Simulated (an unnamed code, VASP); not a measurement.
One calculation of CsSi, two programs

Contents of INCAR:

```
SYSTEM = CsSi
PREC     = Accurate       ! precision mode
ENCUT    = 520            ! plane-wave cutoff, eV
EDIFF    = 1E-6           ! SCF threshold, eV
ISMEAR   = 0              ! smearing method
SIGMA    = 0.1            ! smearing width, eV
LREAL    = .FALSE.        ! projectors in reciprocal space
LASPH    = .TRUE.         ! aspherical terms in the spheres
NELM     = 100            ! most SCF steps
ALGO     = Normal         ! electronic algorithm
ISIF     = 2              ! what is computed and relaxed
LWAVE    = .FALSE.        ! write WAVECAR
LCHARG   = .FALSE.        ! write CHGCAR
GGA      = PE             ! functional
NBANDS   = 14             ! bands
```

File KPOINTS:

```
Automatic mesh
0
G
  6 6 4
  0 0 0
```

Contents of POSCAR:

```
CsSi
1.0
    5.2696056100      0.0000000000      0.0000000000
   -2.6348028100      4.5636123300      0.0000000000
    0.0000000000      0.0000000000      5.9254350800
Cs Si
1 1
Direct
    0.0000000000      0.0000000000      0.0000000000
    0.3333333300      0.6666666700      0.5000000000
```

Input for the unnamed code:

```yaml
crystal:
  lattice:
    - [5.26960561, 0.0, 0.0]
    - [-2.63480281, 4.56361233, 0.0]
    - [0.0, 0.0, 5.92543508]
  atoms:
    - { symbol: Cs, position: [0.0, 0.0, 0.0] }
    - { symbol: Si, position: [0.33333333, 0.66666667, 0.5] }
basis:
  ecutwfc: 420
kpoints:
  mp_grid: { grid: [6, 6, 4] }
hamiltonian:
  xc: pbe
scf:
  occupations: { method: gaussian, width: 0.1 }
  lower_state_search: "off"
output:
  forces: true
  stress: true
  eigenvalues: true
```

Alike in both runs: task single point; functional PBE; k mesh 6 × 6 × 4; occupations gaussian, width 0.1 eV; no spin polarisation.

|  | VASP | unnamed code |
| --- | --- | --- |
| version | VASP 6.6.1 | unnamed code |
| potentials or method | VASP PAW PBE potentials, release 64 (Cs_sv, Si), cutoff 520 eV | scalar-relativistic, plane waves, PAW |
| valence electrons in the cell | 13 | 13 |

```tsv
	VASP	unnamed code	unnamed code less VASP
gap on the k mesh at the Fermi level (eV)	none	none	-
pressure (GPa)	-1.7	-1.7	0.00
traceless stress, the component that is largest in VASP (GPa)	-0.13	-0.13	+0.001
```

A gap of «none» marks a metal or a gap that the smearing closes.

Spin-orbit coupling is off throughout.

Cost of the runs:

- unnamed code: 2.7 s of wall time on 1 thread of an Arm Neoverse V2, started by `dft run input.yaml --threads 1 --pin off --max-ram 2048MiB --backend cpu --events-out ev --progress --plain --runs-dir out`.

Each time is that of a single run on a host shared with other jobs, which can slow it. A run may also have computed things that aren't shown. The unnamed code was a development build.
